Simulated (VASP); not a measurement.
# TiTeAs in VASP: single point with PBE

Aim: the single point of TiTeAs with PBE.

All numbers are computed with VASP 6.6.1; they aren't measurements. Logs are shortened: lines on timing, memory, paths and dates and some standing lists are left out, and cuts for length are marked.

**1. The structure**

The cell holds a slab with vacuum, 6 atoms: a = 3.653 Å, b = 7.164 Å, c = 20.796 Å, α = 90.00°, β = 90.00°, γ = 77.43°.

The cell was built by a generator and needn't be a form met in nature.

**2. Single point, PBE**

Contents of INCAR:

```
SYSTEM = TiTeAs
PREC = Accurate ; ENCUT = 520
EDIFF = 1E-7 ; ISMEAR = -1
SIGMA = 0.0412 ; LREAL = .False.
LASPH = .True. ; NELM = 100
ALGO = Fast ; ISIF = 2
LWAVE = .False. ; LCHARG = .False.
LDIPOL = .True. ; IDIPOL = 3
DIPOL = 0.5 0.5 0.502 ; GGA = PE
NBANDS = 32
```

Contents of KPOINTS:

```
Automatic mesh
0
Gamma
  5 3 1
  0.5 0.5 0
```

Contents of POSCAR:

```
TiTeAs
1.0
    3.6527240000      0.0000000000      0.0000000000
    1.5595790000      6.9926360000      0.0000000000
    0.0000000000      0.0000000000     20.7956680100
Ti As Te
2 2 2
Direct
    0.6248110000      0.8064470000      0.4087389700
    0.3526380000      0.4809000000      0.5912610300
    0.9580860000      0.0727800000      0.4483950500
    0.0039190000      0.2048890000      0.5583497300
    0.2737240000      0.5058510000      0.4504170900
    0.6554160000      0.7879450000      0.5563572400
```

Potentials or basis: VASP PAW PBE potentials, release 64 (Ti_sv, As, Te).

Command:

```sh
$ cat potpaw_PBE.64/Ti_sv/POTCAR potpaw_PBE.64/As/POTCAR potpaw_PBE.64/Te/POTCAR > POTCAR
$ mpirun -np 1 vasp_std > vasp.out
```

OUTCAR:

```text
SYSTEM = TiTeAs
   PREC = Accurate
   ENCUT = 520
   EDIFF = 1E-7
   ISMEAR = -1
   LREAL = .False.
   LASPH = .True.
   NELM = 100
   ISIF = 2
   GGA = PE

 ion  position               nearest neighbor table
   1  0.625  0.806  0.409-   3 2.61   3 2.87   5 2.87   5 2.96   6 3.07
   2  0.353  0.481  0.591-   4 2.66   6 2.77   4 2.83   5 2.94   6 3.07
   3  0.958  0.073  0.448-   4 2.49   1 2.61   1 2.87
   4  0.004  0.205  0.558-   3 2.49   2 2.66   2 2.83
   5  0.274  0.506  0.450-   1 2.87   2 2.94   1 2.96   6 3.47   6 3.48
   6  0.655  0.788  0.556-   2 2.77   2 3.07   1 3.07   5 3.47   5 3.48

  LATTYP: Found a simple monoclinic cell.
 ALAT       =     3.6527240000
 B/A-ratio  =     5.6931944516
 C/A-ratio  =     1.9613973289
 COS(beta)  =    -0.2176832140

  Lattice vectors:

 A1 = (   3.6527240000,   0.0000000000,   0.0000000000)
 A2 = (   0.0000000000,   0.0000000000,  20.7956680100)
 A3 = (  -1.5595790000,  -6.9926360000,   0.0000000000)

Analysis of symmetry for initial positions (statically):
=====================================================================
 Subroutine PRICEL returns:
 Original cell was already a primitive cell.

 Routine SETGRP: Setting up the symmetry group for a
 simple monoclinic supercell.

 Subroutine GETGRP returns: Found  1 space group operations
 (whereof  1 operations were pure point group operations)
 out of a pool of  4 trial point group operations.

The static configuration has the point symmetry C_1 .

Analysis of symmetry for dynamics (positions and initial velocities):
=====================================================================
 Subroutine PRICEL returns:
 Original cell was already a primitive cell.

 Routine SETGRP: Setting up the symmetry group for a
 simple monoclinic supercell.

 Subroutine GETGRP returns: Found  1 space group operations
 (whereof  1 operations were pure point group operations)
 out of a pool of  4 trial point group operations.

The dynamic configuration has the point symmetry C_1 .

 Subroutine INISYM returns: Found  1 space group operations
 (whereof  1 operations are pure point group operations),
 and found     1 'primitive' translations

----------------------------------------------------------------------------------------

                                     Primitive cell

  volume of cell :     531.1665

  direct lattice vectors                    reciprocal lattice vectors
     3.652724000  0.000000000  0.000000000     0.273768289 -0.061058988  0.000000000
[... 88 lines left out ...]
   NELECT =      46.0000    total number of electrons
   NUPDOWN=      -1.0000    fix difference up-down
   EMIN   =  10.00;   EMAX   =-10.00  energy-range for DOS
   EFERMI =   0.00;   METHOD = LEGACY
   ISMEAR =    -1;   SIGMA  =   0.04  broadening in eV -4-tet -1-fermi 0-gaus
   EFERMI_NEDOS =   21; number of points for ismear=-14 and -15
   IALGO  =     68    algorithm
   IMIX   =      4    mixing-type and parameters
     AMIX     =   0.40;   BMIX     =  1.00
     AMIX_MAG =   1.60;   BMIX_MAG =  1.00
  volume/ion in A,a.u.               =      88.53       597.41
  Fermi-wavevector in a.u.,A,eV,Ry     =   0.724298  1.368725  7.137718  0.524607
  Thomas-Fermi vector in A             =   1.814732
   LORBIT       =      0    0 simple, 1 ext, 2 COOP (PROOUT), +10 PAW based schemes
   GGA     = PE    functional components
   LHFCALC =     F    Hartree Fock is set to
   AEXX    =    0.0000 exact exchange contribution
   IVDW    =     0    specifies the selected vdW correction
   LEPSILON=     F    determine dielectric tensor
   LRPA    =     F    only Hartree local field effects (RPA)
 non-spin polarized calculation
 RMM-DIIS sequential band-by-band and
  energy-cutoff  :      520.00
  volume of cell :      531.17
 maximum number of plane-waves:     14336
   NGX = 13   NGY = 27   NGZ = 77

 dipolmoment           0.000000      0.000000     -0.008847 electrons x Angstroem

 number of electron      46.0000004 magnetization

 dipolmoment           0.000000      0.000000      0.014873 electrons x Angstroem

 Free energy of the ion-electron system (eV)
  ---------------------------------------------------
  ext. energy  EPLUGINS =         0.00000000
  ---------------------------------------------------
  free energy    TOTEN  =       -29.75783383 eV

  energy without entropy =      -29.70453702  energy(sigma->0) =      -29.73118543

 E-fermi :  -0.7765     XC(G=0):  -3.5174

 val. band max:       -0.8038980574   @ k =  -0.3000   0.1667   0.0000
 cond. band min:      -0.7725184997   @ k =   0.1000   0.5000   0.0000
 fundamental gap:      0.0313795578
 Fermi energy:        -0.7764682332

 k-point     1 :       0.1000    0.1667    0.0000
  band No.  band energies     occupation
      1     -58.2548      2.00000
      2     -58.2325      2.00000
      3     -34.6863      2.00000
      4     -34.6543      2.00000
      5     -34.4919      2.00000
      6     -34.4636      2.00000
[... 269 lines left out ...]
     31       1.0975      0.00000
     32       1.2221      0.00000

------------------------ aborting loop because EDIFF is reached ----------------------------------------

 vacuum level on the upper side and lower side of the slab       (xc-potential included)        -0.043        -0.147

  FORCE on cell =-STRESS in cart. coord.  units (eV):
  Direction    XX          YY          ZZ          XY          YZ          ZX
  --------------------------------------------------------------------------------------
  -------------------------------------------------------------------------------------
  Total       -7.1274125     -6.6204823     -6.6999350      1.6860607     -0.3448492     -1.5495267
  in kB      -21.4986812    -19.9696089    -20.2092650      5.0857279     -1.0401815     -4.6738954
  external PRESSURE =     -20.5591850 kB  Pullay stress =       0.0000000 kB

 VOLUME and BASIS-vectors are now :
 -----------------------------------------------------------------------------
  energy-cutoff  :      520.00
  volume of cell :      531.17
      direct lattice vectors                 reciprocal lattice vectors
     3.652724000  0.000000000  0.000000000     0.273768289 -0.061058988  0.000000000
     1.559579000  6.992636000  0.000000000     0.000000000  0.143007587  0.000000000
     0.000000000  0.000000000 20.795668010     0.000000000  0.000000000  0.048086938

 POSITION                                       TOTAL-FORCE (eV/Angst)
 -----------------------------------------------------------------------------------
      3.53998      5.63919      8.50000         0.168408      0.306049      2.710629
      2.03809      3.36276     12.29567        -0.382868     -0.420501     -2.299287
      3.61313      0.50892      9.32467         0.255504     -0.840981     -0.854536
      0.33386      1.43271     11.61126        -0.223887      1.049658      0.664426
      1.78875      3.53723      9.36672         0.077457      0.468403     -0.620517
      3.62292      5.50981     11.56982         0.105386     -0.562628      0.399285
 -----------------------------------------------------------------------------------
    total drift:                                0.000416     -0.000111     -0.000782

  FREE ENERGIE OF THE ION-ELECTRON SYSTEM (eV)
  ---------------------------------------------------
  free  energy   TOTEN  =       -29.7578338328 eV

  energy  without entropy=      -29.7045370183  energy(sigma->0) =      -29.73118543

 vacuum level on the upper side and lower side of the slab         2.627         2.520
```

It took 16 min on 1 thread of Intel Xeon Platinum 8488C (Sapphire Rapids), shared host; peak memory 0.63 GiB.

What came out:

* Free energy: -29.7578 eV
* Largest force: 2.733 eV/Å
* Band gap on the k mesh: none (metal or under the smearing width)

Forces on the atoms (eV/Å):
```
Ti   0.168  0.306  2.711
Ti  -0.383 -0.421 -2.299
As   0.256 -0.841 -0.855
As  -0.224  1.050  0.664
Te   0.077  0.468 -0.621
Te   0.105 -0.563  0.399
```

The run has no spin-orbit coupling, so splittings on Te are missing.
